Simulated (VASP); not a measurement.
Consider the following.

```
ZnSe
1.0
    0.00000     2.78493     2.78493
    2.78493     0.00000     2.78493
    2.78493     2.78493     0.00000
Zn Se
1 1
Cartesian
  0.00000   0.00000   0.00000
  4.17740   4.17740   4.17740
```

These are LDA (Ceperley-Alder, Perdew-Zunger), VASP's LDA PAW potentials (set 64) (plane waves; VASP) values and carry that method's errors. Numerical set-up: 400 eV cut-off, 8×8×8 Γ-centred mesh, Gaussian smearing of 0.010 eV, potentials Zn Se.

The dielectric response may not be converged in the k-mesh; for small gaps it tends to come out too large.

Q: The job: ZnSe (space group F-43m), 2 atoms, LDA, DFPT for ε and Born charges (electric-field response only, no phonon modes), 400 eV, 8×8×8 Γ-centred mesh. Roughly how much core time does it take on a busy server core?

A: About 4 core-minutes (one run on a shared machine, a rough figure). It had 29 irreducible k-points, 13 bands, up to 817 plane waves and 125 electronic steps.

The structure comes from a computed database's ZnSe entry (F-43m); how it stands against other phases isn't given here. It was relaxed first.
